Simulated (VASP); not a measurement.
OSZICAR of a VASP run on Mg2Si (antifluorite):

### OSZICAR
```
       N       E                     dE             d eps       ncg     rms          rms(c)
DAV:   1     0.477021190924E+01    0.47702E+01   -0.23893E+03   256   0.584E+02
DAV:   2    -0.918021659869E+01   -0.13950E+02   -0.13689E+02   392   0.576E+01
DAV:   3    -0.942570575906E+01   -0.24549E+00   -0.24549E+00   336   0.984E+00
DAV:   4    -0.942668503477E+01   -0.97928E-03   -0.97928E-03   400   0.709E-01
DAV:   5    -0.942668678479E+01   -0.17500E-05   -0.17501E-05   336   0.245E-02    0.340E+00
DAV:   6    -0.892952060946E+01    0.49717E+00   -0.13004E+00   296   0.465E+00    0.187E+00
DAV:   7    -0.886375338949E+01    0.65767E-01   -0.39219E-01   336   0.278E+00    0.886E-01
DAV:   8    -0.886346507745E+01    0.28831E-03   -0.11592E-02   272   0.790E-01    0.228E-01
DAV:   9    -0.886345824501E+01    0.68324E-05   -0.16218E-04   168   0.998E-02
   1 F= -.88634582E+01 E0= -.88634579E+01  d E =-.689511E-06
```

Task: Which electronic solver shows in the log?

Result: It is blocked Davidson (ALGO = Normal, or the opening steps of other solvers). The INCAR had ALGO = Normal.

Task: Can the final energy be trusted as converged?

Result: Self-consistency was reached. It stopped with EDIFF = 1E-3, NELM = 100 (PBE GGA, plane waves, VASP's PBE PAW potentials (set 64)).

The compound is Mg2Si in the antifluorite structure. The cell was not relaxed at this level. The run is one of a series of settings (EDIFF = 1E-3 against the base run), some of them coarse on purpose.
